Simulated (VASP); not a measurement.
## Lattice vibrations of Titanium

Aim: the phonon dispersion and thermal properties of Titanium. The start is a cell from a database of measured crystal structures.

Main program and level: VASP 6.6.1; r2SCAN; plane waves and PAW (Ti).

### Step 1. The starting structure

It takes space group P6_3/mmc (No. 194, hexagonal). The conventional cell has a = 2.950 Å, b = 2.950 Å, c = 4.680 Å, α = 90.00°, β = 90.00°, γ = 120.00°. Ti has 12 Ti at 2.89 to 2.95 Å nearest.

Coordinates:

```xyz
2
Lattice="2.9500 0.0000 0.0000 -1.4750 2.5548 0.0000 0.0000 0.0000 4.6800" Properties=species:S:1:pos:R:3 pbc="T T T"
Ti    1.4750    0.8516    3.5100
Ti    0.0000    1.7032    1.1700
```

### Step 2. Relax the host

Cell and atoms are relaxed first, so that later runs start from this functional's own cell.

File INCAR:

```
SYSTEM = Ti
PREC = Accurate
ENCUT = 350
EDIFF = 1E-06
NELM = 120
ISMEAR = 0
SIGMA = 0.05
LREAL = .FALSE.
ALGO = Normal
METAGGA = R2SCAN
LASPH = .TRUE.
NBANDS = 10
LORBIT = 11
LWAVE = .FALSE.
LCHARG = .FALSE.
KPAR = 4
IBRION = 2
NSW = 40
ISIF = 3
EDIFFG = -0.02
POTIM = 0.4
```

File POSCAR:

```
Ti
1.0
    2.9500000000      0.0000000000      0.0000000000
   -1.4750000000      2.5547749412      0.0000000000
    0.0000000000      0.0000000000      4.6800000000
Ti
2
Direct
    0.6666666667      0.3333333333      0.7500000000
    0.3333333333      0.6666666667      0.2500000000
```

File KPOINTS:

```
Automatic mesh
0
Gamma
7 7 4
0 0 0
```

Potentials, in the order of the species: Ti (PBE family, release 64).

Run with:

```sh
$ mpirun -np 4 vasp_std
```

What it wrote:

```text
[banner, memory and clock lines left out]
running    4 mpi-ranks, on    1 nodes
 distrk:  each k-point on    1 cores,    4 groups
 distr:  one band on    1 cores,    1 groups

 POSCAR found type information on POSCAR Ti
 POSCAR found :  1 types and       2 ions
|                                                                             |
|               ----> ADVICE to this user running VASP <----                  |
|                                                                             |
|     You enforced a specific xc type in the INCAR file but a different       |
|     [... a line on the potential file left out ...]
|     I HOPE YOU KNOW WHAT YOU ARE DOING!                                     |
|                                                                             |

 LDA part: xc-table for (None), standard interpolation
 POSCAR, INCAR and KPOINTS ok, starting setup
 FFT: planning ... GRIDC
 FFT: planning ... GRID_SOFT
 FFT: planning ... GRID
 WAVECAR not read
 entering main loop
       N       E                     dE             d eps       ncg     rms          rms(c)
DAV:   1    -0.373374102043E+01   -0.37337E+01   -0.25232E+03   480   0.542E+02
DAV:   2    -0.265161682005E+02   -0.22782E+02   -0.21715E+02   500   0.972E+01
DAV:   3    -0.273362398890E+02   -0.82007E+00   -0.79499E+00   686   0.202E+01
DAV:   4    -0.273458419672E+02   -0.96021E-02   -0.95856E-02   584   0.170E+00
DAV:   5    -0.273458736411E+02   -0.31674E-04   -0.31673E-04   572   0.780E-02    0.147E+01
DAV:   6    -0.260125403780E+02    0.13333E+01   -0.31873E+00   486   0.171E+01    0.468E+00
DAV:   7    -0.257367440316E+02    0.27580E+00   -0.15191E+00   512   0.108E+01    0.104E+00
DAV:   8    -0.257261044866E+02    0.10640E-01   -0.57424E-02   488   0.227E+00    0.414E-01
DAV:   9    -0.257232468201E+02    0.28577E-02   -0.17768E-02   528   0.107E+00    0.813E-02
DAV:  10    -0.257231139986E+02    0.13282E-03   -0.36155E-04   558   0.161E-01    0.292E-02
DAV:  11    -0.257230727957E+02    0.41203E-04   -0.61961E-05   556   0.638E-02    0.319E-03
DAV:  12    -0.257230742834E+02   -0.14876E-05   -0.32878E-07   324   0.418E-03    0.240E-03
DAV:  13    -0.257230750660E+02   -0.78261E-06   -0.53443E-07   242   0.470E-03
   1 F= -.25723075E+02 E0= -.25721543E+02  d E =-.257231E+02
 curvature:   0.00 expect dE= 0.000E+00 dE for cont linesearch  0.000E+00
 trial: gam= 0.00000 g(F)=  0.328E-45 g(S)=  0.472E-01 ort = 0.000E+00 (trialstep = 0.100E+01)
 search vector abs. value=  0.472E-01
 bond charge predicted
       N       E                     dE             d eps       ncg     rms          rms(c)
DAV:   1    -0.257426900527E+02   -0.19616E-01   -0.10769E+00   480   0.106E+01    0.152E+00
DAV:   2    -0.257381355828E+02    0.45545E-02   -0.16702E-02   492   0.105E+00    0.689E-01
DAV:   3    -0.257359761634E+02    0.21594E-02   -0.73846E-03   506   0.616E-01    0.759E-02
DAV:   4    -0.257358421696E+02    0.13399E-03   -0.68630E-04   480   0.270E-01    0.650E-02
DAV:   5    -0.257358494809E+02   -0.73112E-05   -0.47897E-05   534   0.394E-02    0.642E-03
DAV:   6    -0.257358353482E+02    0.14133E-04   -0.44454E-06   480   0.167E-02    0.479E-04
DAV:   7    -0.257358350121E+02    0.33609E-06   -0.29726E-08   240   0.129E-03
   2 F= -.25735835E+02 E0= -.25734404E+02  d E =-.127599E-01
[...]
3 F= -.25739544E+02 E0= -.25738091E+02  d E =-.164688E-01
[...]
4 F= -.25739539E+02 E0= -.25738085E+02  d E =-.164640E-01
[...]
5 F= -.25740024E+02 E0= -.25738679E+02  d E =-.484757E-03
 trial-energy change:   -0.000485  1 .order   -0.000488   -0.000689   -0.000287
 step:   1.6009(harm=  1.6009)  dis= 0.00000  next Energy=   -25.740129 (dE=-0.590E-03)
 bond charge predicted
       N       E                     dE             d eps       ncg     rms          rms(c)
DAV:   1    -0.257401345421E+02   -0.11058E-03   -0.60786E-03   480   0.488E-01    0.309E-02
DAV:   2    -0.257401177068E+02    0.16835E-04   -0.40985E-05   652   0.469E-02    0.164E-02
DAV:   3    -0.257401142079E+02    0.34988E-05   -0.72415E-06   528   0.170E-02    0.272E-03
DAV:   4    -0.257401140300E+02    0.17796E-06   -0.14999E-07   240   0.337E-03
   6 F= -.25740114E+02 E0= -.25738825E+02  d E =-.574998E-03
 curvature:  -0.80 expect dE=-0.819E-05 dE for cont linesearch -0.467E-06
 trial: gam= 0.04348 g(F)=  0.176E-45 g(S)=  0.102E-04 ort =-0.207E-04 (trialstep = 0.107E+01)
 search vector abs. value=  0.981E-05
 reached required accuracy - stopping structural energy minimisation
```

The job ended after 36 s (4 MPI ranks of Intel Xeon 6975P-C (Granite Rapids), shared host; peak memory 0.55 GiB).

Lines that name or quote the potential files are left out of all logs, and their timing lines are given in words.

OUTCAR, selected parts (step 2):

```text
ion  position               nearest neighbor table
   1  0.667  0.333  0.750-   2 2.89   2 2.89   2 2.89   2 2.89   2 2.89   2 2.89
   2  0.333  0.667  0.250-   1 2.89   1 2.89   1 2.89   1 2.89   1 2.89   1 2.89

  LATTYP: Found a hexagonal cell.
 ALAT       =     2.9500000000
 C/A-ratio  =     1.5864406780

 Subroutine GETGRP returns: Found 24 space group operations
 (whereof 12 operations were pure point group operations)

The static configuration has the point symmetry D_3d.
 The point group associated with its full space group is D_6h.

 Found     24 irreducible k-points:

   k-points           NKPTS =     24   k-points in BZ     NKDIM =     24   number of bands    NBANDS=     10

   dimension x,y,z NGX =    18 NGY =   18 NGZ =   30
   dimension x,y,z NGXF=    36 NGYF=   36 NGZF=   60

   ENCUT  =  350.0 eV  25.72 Ry    5.07 a.u.   4.50  4.50  7.14*2*pi/ulx,y,z

   NELECT =       8.0000    total number of electrons

 k-points in reciprocal lattice and weights: Automatic mesh
   0.00000000  0.00000000  0.00000000       0.005
   0.14285714  0.00000000  0.00000000       0.031
   0.28571429 -0.00000000  0.00000000       0.031
   0.42857143 -0.00000000  0.00000000       0.031
   0.14285714  0.14285714  0.00000000       0.031
   0.28571429  0.14285714  0.00000000       0.061
   0.42857143  0.14285714  0.00000000       0.031
   0.28571429  0.28571429  0.00000000       0.031
   0.00000000  0.00000000  0.25000000       0.010
[...]
0.42857143  0.14285714  0.50000000       0.031
   0.28571429  0.28571429  0.50000000       0.031

 average (electrostatic) potential at core
       1 -30.0841       2 -30.0841

 E-fermi :   3.2908

 k-point     1 :       0.0000    0.0000    0.0000
  band No.  band energies     occupation
      1      -3.3784      2.00000
      2       0.3384      2.00000
      3       3.7041      0.00000
      4       4.0560      0.00000
      5       4.0560      0.00000
      6       4.0723      0.00000
      7       4.5644      0.00000
    ...

 k-point     2 :       0.1429    0.0000    0.0000
  band No.  band energies     occupation
      1      -2.7794      2.00000
      2       0.7829      2.00000
      3       2.9494      2.00000
      4       3.3595      0.05204
      5       4.2515      0.00000
      6       4.4782      0.00000
      7       4.6151      0.00000
      8       4.7570      0.00000
    ...

 k-point     3 :       0.2857   -0.0000    0.0000
  band No.  band energies     occupation
      1      -1.2276      2.00000
      2       1.3923      2.00000
      3       1.8986      2.00000
      4       2.6418      2.00000
      5       3.9570      0.00000
      6       4.2499      0.00000
      7       4.2565      0.00000
      8       5.5101      0.00000
      9       5.5671      0.00000
    ...

  Total       -0.0111914     -0.0111914     -0.0167040      0.0000000      0.0000000      0.0000000
  in kB       -0.5261145     -0.5261145     -0.7852635      0.0000000      0.0000000      0.0000000
  external PRESSURE =      -0.6124975 kB  Pullay stress =       0.0000000 kB

  energy-cutoff  :      350.00
  volume of cell :       34.08
      direct lattice vectors                 reciprocal lattice vectors
     2.905184332  0.000000000  0.000000000     0.344212238  0.198731028  0.000000000
    -1.452592166  2.515963434 -0.000000000     0.000000000  0.397462056  0.000000000
    -0.000000000 -0.000000000  4.662702443     0.000000000  0.000000000  0.214467900

 POSITION                                       TOTAL-FORCE (eV/Angst)
 -----------------------------------------------------------------------------------
      1.45259      0.83865      3.49703         0.000000      0.000000      0.000000
     -0.00000      1.67731      1.16568        -0.000000     -0.000000     -0.000000
 -----------------------------------------------------------------------------------
    total drift:                                0.000000     -0.000000      0.000000

  FREE ENERGIE OF THE ION-ELECTRON SYSTEM (eV)
  ---------------------------------------------------
  free  energy   TOTEN  =       -25.7401140300 eV

  energy  without entropy=      -25.7375349789  energy(sigma->0) =      -25.73882450

 reached required accuracy - stopping structural energy minimisation

 total charge
# of ion       s       p       d       tot
------------------------------------------
    1        0.553   0.643   2.337   3.533
    2        0.553   0.643   2.337   3.533
--------------------------------------------------
tot          1.106   1.287   4.673   7.066

[... 3 further parts left out ...]
```

CONTCAR:

```
Ti
   1.00000000000000
     2.9051843317197825    0.0000000000000000    0.0000000000000000
    -1.4525921658598913    2.5159634339801249   -0.0000000000000000
    -0.0000000000000000   -0.0000000000000000    4.6627024430222921
  Ti
     2
Direct
     0.6666666667000030    0.3333333332999970    0.7500000000000000
     0.3333333332999970    0.6666666667000030    0.2500000000000000
```

The k-mesh is coarse for a metal. The PAW data sets were made with PBE, which is usual practice but a small mismatch for other functionals. The data set Ti keeps the semicore shell frozen, which is cheaper and a little less accurate. The run keeps the 24 symmetry operations of its start, so it cannot find a distortion of lower symmetry.

Relaxation path:

```
step  energy less that of the first step (eV)  largest force (eV/Å)  pressure (GPa)  volume (Å³)
   1                                   0.0000                0.0000           -4.04        35.27
   2                                  -0.0128                0.0000            2.25        33.48
   3                                  -0.0165                0.0000            0.15        34.04
   4                                  -0.0165                0.0000            0.03        34.07
   5                                  -0.0169                0.0000           -0.03        34.08
   6                                  -0.0170                0.0000           -0.06        34.08
```

```
conventional cell, symmetrised  before  after  change
                         a (Å)   2.950  2.905  -1.5 %
                         b (Å)   2.950  2.905  -1.5 %
                         c (Å)   4.680  4.663  -0.4 %
              volume (Å³/atom)   17.64  17.04  -3.4 %
```

The relaxed structure:

```xyz
2
Lattice="2.9052 0.0000 0.0000 -1.4526 2.5160 0.0000 0.0000 0.0000 4.6627" Properties=species:S:1:pos:R:3 pbc="T T T"
Ti    1.4526    0.8387    3.4970
Ti    0.0000    1.6773    1.1657
```

Numbers from this step:

- electronic cycles: 37
- electrons: 8
- free energy (TOTEN): -25.74 eV
- energy at zero smearing: -25.74 eV
- Fermi energy: 3.291 eV
- pressure: -0.06125 GPa
- labelled metallic, from the levels on this mesh: yes

The run ended after 6 ionic steps, 0.017 eV below its first step, once forces and stress met EDIFFG = -0.02.

(Continued in part 2 of 3.)

[Lines on the potential files, build, host, timing and source positions are cut from VASP's logs without a mark.]

[Logs are printed without paths, hosts, clocks, repeated set-up lines and the standing remarks that a program may print on its own settings, such as how far it seeks lower states.]

[Hosts, paths, dates, database ids (printed as entryN), source tags and the programs' standing remarks are cut or masked in the printed files.]

[Runs that stopped without an error message from VASP are left out.]
